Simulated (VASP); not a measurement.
Computed with r2SCAN meta-GGA, VASP's PBE PAW potentials (set 64) (plane waves; VASP 6.6.1).

VASP ran on this input.

### INCAR
```
SIGMA = 0.1
ALGO = Normal
IBRION = 2   # conjugate gradients
LASPH = T   # aspherical one-centre terms
LCHARG = F
LWAVE = F
LREAL = F
ISPIN = 2
ISIF = 3   # ions, shape and volume
SYSTEM = FeGe
MAGMOM = 2.2 2.2 2.2 2.2 -0.1 -0.1 -0.1 -0.1
PREC = Accurate
EDIFFG = -0.02
LORBIT = 10
LMAXMIX = 4   # l cut-off of mixed one-centre charges
ISMEAR = 1
NSW = 60   # most ionic steps
NELM = 100   # most electronic steps
METAGGA = R2SCAN
EDIFF = 1E-6
LMIXTAU = T
ENCUT = 400
```

POSCAR:
```
FeGe
1
    4.7105090037     0.0000000000    -0.0000000000
    0.0000000000     4.7105090037    -0.0000000000
   -0.0000000000    -0.0000000000     4.7105090037
Fe Ge
4 4
Direct
  0.8651078309   0.6348921691   0.3651078309
  0.3651078309   0.8651078309   0.6348921691
  0.1348921691   0.1348921691   0.1348921691
  0.6348921691   0.3651078309   0.8651078309
  0.1551349451   0.3448650549   0.6551349451
  0.6551349451   0.1551349451   0.3448650549
  0.8448650549   0.8448650549   0.8448650549
  0.3448650549   0.6551349451   0.1551349451
```

**KPOINTS**
```
Automatic mesh
0
Gamma
6 6 6
0 0 0
```

POTCAR, in this order: Fe Ge_d (PBE.64 set). Program: vasp_std.

Output

### OSZICAR
```
       N       E                     dE             d eps       ncg     rms          rms(c)
DAV:   1     0.891968646143E+03    0.89197E+03   -0.31515E+04  6360   0.373E+03
DAV:   2     0.761507230560E+02   -0.81582E+03   -0.77588E+03  5376   0.949E+02
DAV:   3    -0.111457680388E+03   -0.18761E+03   -0.17775E+03  5384   0.264E+02
DAV:   4    -0.126638842188E+03   -0.15181E+02   -0.14878E+02  6568   0.846E+01
DAV:   5    -0.127029033579E+03   -0.39019E+00   -0.38931E+00  6208   0.155E+01    0.276E+01
DAV:   6    -0.125103374040E+03    0.19257E+01   -0.12375E+02  6512   0.974E+01    0.376E+01
DAV:   7    -0.111589465168E+03    0.13514E+02   -0.39537E+01  6056   0.627E+01    0.675E+00
DAV:   8    -0.111992757938E+03   -0.40329E+00   -0.48063E+00  6768   0.983E+00    0.395E+00
DAV:   9    -0.111989244667E+03    0.35133E-02   -0.33945E-01  6240   0.512E+00    0.184E+00
DAV:  10    -0.112037855992E+03   -0.48611E-01   -0.10475E-01  6568   0.244E+00    0.150E+00
DAV:  11    -0.112057482996E+03   -0.19627E-01   -0.17865E-02  6560   0.896E-01    0.151E+00
DAV:  12    -0.112077926050E+03   -0.20443E-01   -0.26658E-02  7456   0.135E+00    0.786E-01
DAV:  13    -0.112078853322E+03   -0.92727E-03   -0.94044E-03  6808   0.586E-01    0.434E-01
DAV:  14    -0.112082250445E+03   -0.33971E-02   -0.56192E-03  6792   0.491E-01    0.227E-01
DAV:  15    -0.112083039992E+03   -0.78955E-03   -0.16518E-03  6160   0.222E-01    0.710E-02
DAV:  16    -0.112083221371E+03   -0.18138E-03   -0.31707E-04  5944   0.101E-01    0.688E-02
DAV:  17    -0.112083225504E+03   -0.41330E-05   -0.12638E-04  6544   0.107E-01    0.435E-02
DAV:  18    -0.112083236530E+03   -0.11025E-04   -0.23481E-05  5688   0.362E-02    0.312E-02
DAV:  19    -0.112083243397E+03   -0.68671E-05   -0.75291E-06  5448   0.210E-02    0.107E-02
DAV:  20    -0.112083246063E+03   -0.26665E-05   -0.27488E-06  4096   0.126E-02    0.172E-03
DAV:  21    -0.112083246459E+03   -0.39566E-06   -0.89806E-07  2920   0.560E-03
   1 F= -.11208325E+03 E0= -.11208249E+03  d E =-.112083E+03  mag=     7.8612
       N       E                     dE             d eps       ncg     rms          rms(c)
DAV:   1    -0.112087947852E+03   -0.47018E-02   -0.17168E-01  6840   0.386E+00    0.552E-01
DAV:   2    -0.112085513500E+03    0.24344E-02   -0.22369E-02  6240   0.177E+00    0.404E-01
DAV:   3    -0.112084205779E+03    0.13077E-02   -0.42036E-03  6448   0.827E-01    0.216E-01
DAV:   4    -0.112083715009E+03    0.49077E-03   -0.84130E-04  7120   0.232E-01    0.791E-02
DAV:   5    -0.112083651673E+03    0.63336E-04   -0.17350E-04  6376   0.117E-01    0.299E-02
DAV:   6    -0.112083630957E+03    0.20717E-04   -0.36482E-05  6096   0.688E-02    0.138E-02
DAV:   7    -0.112083626503E+03    0.44537E-05   -0.24094E-06  4144   0.156E-02    0.521E-03
DAV:   8    -0.112083624368E+03    0.21351E-05   -0.55662E-07  2760   0.619E-03    0.218E-03
DAV:   9    -0.112083623144E+03    0.12240E-05   -0.14313E-07  2736   0.275E-03    0.592E-04
DAV:  10    -0.112083622748E+03    0.39611E-06   -0.41692E-08  2736   0.164E-03
   2 F= -.11208362E+03 E0= -.11208292E+03  d E =-.376289E-03  mag=     7.8481
```

OUTCAR:
```
------------------------ aborting loop because EDIFF is reached ----------------------------------------
  FORCE on cell =-STRESS in cart. coord.  units (eV):
  Direction    XX          YY          ZZ          XY          YZ          ZX
  --------------------------------------------------------------------------------------
  Total        0.1215321      0.1215321      0.1215321      0.0000000      0.0000000      0.0000000
  in kB        1.8675819      1.8675819      1.8675819      0.0000000      0.0000000      0.0000000
  external PRESSURE =       1.8675819 kB  Pullay stress =       0.0000000 kB
  volume of cell :      104.26
      direct lattice vectors                 reciprocal lattice vectors
     4.706599898 -0.000000000  0.000000000     0.212467603 -0.000000000 -0.000000000
     0.000000000  4.706599898  0.000000000     0.000000000  0.212467603  0.000000000
     0.000000000 -0.000000000  4.706599898    -0.000000000  0.000000000  0.212467603
 POSITION                                       TOTAL-FORCE (eV/Angst)
 -----------------------------------------------------------------------------------
      4.07250      2.98740      1.71920         0.006020     -0.006020      0.006020
      1.71920      4.07250      2.98740         0.006020      0.006020     -0.006020
      0.63410      0.63410      0.63410        -0.006020     -0.006020     -0.006020
      2.98740      1.71920      4.07250        -0.006020      0.006020      0.006020
      0.73125      1.62205      3.08455         0.009646     -0.009646      0.009646
      3.08455      0.73125      1.62205         0.009646      0.009646     -0.009646
      3.97535      3.97535      3.97535        -0.009646     -0.009646     -0.009646
      1.62205      3.08455      0.73125        -0.009646      0.009646      0.009646
 -----------------------------------------------------------------------------------
    total drift:                               -0.000002     -0.000001     -0.000000
  FREE ENERGIE OF THE ION-ELECTRON SYSTEM (eV)
  ---------------------------------------------------
  free  energy   TOTEN  =      -112.0836227476 eV

  energy  without entropy=     -112.0814996407  energy(sigma->0) =     -112.08291505

 total charge

# of ion       s       p       d       tot
------------------------------------------
    1        0.381   0.514   6.356   7.250
    2        0.381   0.514   6.356   7.250
    3        0.381   0.514   6.356   7.250
    4        0.381   0.514   6.356   7.250
    5        1.116   1.261  10.105  12.482
    6        1.116   1.261  10.105  12.482
    7        1.116   1.261  10.105  12.482
    8        1.116   1.261  10.105  12.482
--------------------------------------------------
tot          5.985   7.099  65.845  78.930

 magnetization (x)

# of ion       s       p       d       tot
------------------------------------------
    1        0.008  -0.013   2.205   2.200
    2        0.008  -0.013   2.205   2.200
    3        0.008  -0.013   2.205   2.200
    4        0.008  -0.013   2.205   2.200
    5        0.002  -0.121  -0.016  -0.134
    6        0.002  -0.121  -0.016  -0.134
    7        0.002  -0.121  -0.016  -0.134
    8        0.002  -0.121  -0.016  -0.134
--------------------------------------------------
tot          0.040  -0.533   8.757   8.263

 reached required accuracy - stopping structural energy minimisation
```
(Selected blocks of OUTCAR.)

File CONTCAR:
```
FeGe
   1.00000000000000
     4.7065998981282773   -0.0000000000000000    0.0000000000000000
     0.0000000000000000    4.7065998981282773    0.0000000000000000
     0.0000000000000000   -0.0000000000000000    4.7065998981282773
  Fe              Ge
     4     4
Direct
     0.8652733605126633    0.6347266394873367    0.3652733605126634
     0.3652733605126634    0.8652733605126633    0.6347266394873367
     0.1347266394873366    0.1347266394873366    0.1347266394873366
     0.6347266394873367    0.3652733605126634    0.8652733605126633
     0.1553673906703132    0.3446326093296868    0.6553673906703131
     0.6553673906703131    0.1553673906703132    0.3446326093296868
     0.8446326093296869    0.8446326093296869    0.8446326093296869
     0.3446326093296868    0.6553673906703131    0.1553673906703132
```

The compound is FeGe in the B20 structure. This run relaxes it. Symmetry was kept, so distortions that lower it aren't found. The start is the result of an earlier pass.
